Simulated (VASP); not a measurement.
These are LDA (Ceperley-Alder, Perdew-Zunger), VASP's LDA PAW potentials (set 64) (plane waves; VASP) values and carry that method's errors.

A VASP calculation is set up with these files.

**KPOINTS**
```
Automatic mesh
0
Gamma
5 5 5
0 0 0
```

**POSCAR**
```
RbCdF3
1
    4.3397973231     0.0000000000     0.0000000000
    0.0000000000     4.3397973231     0.0000000000
    0.0000000000     0.0000000000     4.3397973231
Rb Cd F
1 1 3
Direct
  0.0000000000   0.0000000000   0.0000000000
  0.5000000000   0.5000000000   0.5000000000
  0.0000000000   0.5000000000   0.5000000000
  0.5000000000   0.0000000000   0.5000000000
  0.5000000000   0.5000000000   0.0000000000
```

INCAR:
```
! general
SYSTEM    =  RbCdF3
PREC      =  Accurate
ENCUT     =  520
LREAL     =  F
LASPH     =  T

! electronic loop
EDIFF     =  1E-8   ! SCF stop (eV)
NELM      =  100   ! most electronic steps
ALGO      =  Normal   ! blocked Davidson
LMAXMIX   =  4

! smearing
ISMEAR    =  0   ! Gaussian
SIGMA     =  0.01   ! width (eV)

! output
LWAVE     =  F
LCHARG    =  F

! other
LEPSILON  =  T
```

POTCAR, in this order: Rb_sv Cd F (LDA.64 set). Program: vasp_std.

What VASP printed:

### OUTCAR
```
 ion  position               nearest neighbor table
   1  0.000  0.000  0.000-   3 3.07   4 3.07   5 3.07   3 3.07   4 3.07   3 3.07   5 3.07   3 3.07
                             4 3.07   5 3.07   4 3.07   5 3.07   2 3.76   2 3.76   2 3.76   2 3.76
   2  0.500  0.500  0.500-   3 2.17   4 2.17   5 2.17   5 2.17   4 2.17   3 2.17   1 3.76   1 3.76
                             1 3.76   1 3.76   1 3.76   1 3.76   1 3.76   1 3.76
   3  0.000  0.500  0.500-   2 2.17   2 2.17   1 3.07   1 3.07   1 3.07   1 3.07
   4  0.500  0.000  0.500-   2 2.17   2 2.17   1 3.07   1 3.07   1 3.07   1 3.07
   5  0.500  0.500  0.000-   2 2.17   2 2.17   1 3.07   1 3.07   1 3.07   1 3.07
  LATTYP: Found a simple cubic cell.
 ALAT       =     4.3397973231
 Subroutine PRICEL returns:
 Original cell was already a primitive cell.
 Subroutine GETGRP returns: Found 48 space group operations
The static configuration has the point symmetry O_h .
The dynamic configuration has the point symmetry O_h .
 Subroutine INISYM returns: Found 48 space group operations
 Subroutine IBZKPT returns following result:
 Found     10 irreducible k-points:

 Following reciprocal coordinates:
            Coordinates               Weight
  0.000000  0.000000  0.000000      1.000000
  0.200000  0.000000  0.000000      6.000000
  0.400000  0.000000  0.000000      6.000000
  0.200000  0.200000  0.000000     12.000000
...
```

File OUTCAR:
```


 HEAD OF MICROSCOPIC STATIC DIELECTRIC TENSOR (INDEPENDENT PARTICLE, excluding Hartree and local field effects)
 ------------------------------------------------------
           2.629586     0.000000    -0.000000
           0.000000     2.629586     0.000000
           0.000000     0.000000     2.629586
 ------------------------------------------------------

 MACROSCOPIC STATIC DIELECTRIC TENSOR (including local field effects in DFT)
 ------------------------------------------------------
           2.505551    -0.000000     0.000000
          -0.000000     2.505551     0.000000
          -0.000000     0.000000     2.505551
 ------------------------------------------------------

 PIEZOELECTRIC TENSOR (including local field effects)  for field in x, y, z        (e  Angst)
          XX          YY          ZZ          XY          YZ          ZX
  --------------------------------------------------------------------------------
  x     0.00000     0.00000     0.00000     0.00000     0.00000     0.00000
  y     0.00000     0.00000     0.00000     0.00000     0.00000     0.00000
  z     0.00000     0.00000     0.00000     0.00000     0.00000     0.00000

 PIEZOELECTRIC TENSOR (including local field effects)  for field in x, y, z        (C/m^2)
          XX          YY          ZZ          XY          YZ          ZX
  --------------------------------------------------------------------------------
  x     0.00000     0.00000     0.00000     0.00000     0.00000     0.00000
  y     0.00000     0.00000     0.00000     0.00000     0.00000     0.00000
  z     0.00000     0.00000     0.00000     0.00000     0.00000     0.00000

 BORN EFFECTIVE CHARGES (including local field effects) (in |e|, cummulative output)
 ---------------------------------------------------------------------------------
 ion    1
    1     1.24204     0.00000     0.00000
    2    -0.00000     1.24204    -0.00000
    3     0.00000    -0.00000     1.24204
 ion    2
    1     2.32576     0.00000     0.00000
    2     0.00000     2.32576    -0.00000
    3     0.00000     0.00000     2.32576
 ion    3
    1    -1.70838     0.00000     0.00000
    2     0.00000    -0.92971    -0.00000
    3    -0.00000     0.00000    -0.92971
 ion    4
    1    -0.92971     0.00000     0.00000
    2    -0.00000    -1.70838     0.00000
    3    -0.00000    -0.00000    -0.92971
 ion    5
    1    -0.92971    -0.00000    -0.00000
    2    -0.00000    -0.92971    -0.00000
    3     0.00000    -0.00000    -1.70838
```
(Selected blocks of OUTCAR.)

The structure comes from a computed database's RbCdF3 entry (Pm-3m); how it stands against other phases isn't given here. It was relaxed first, which changed the volume by -6 %.
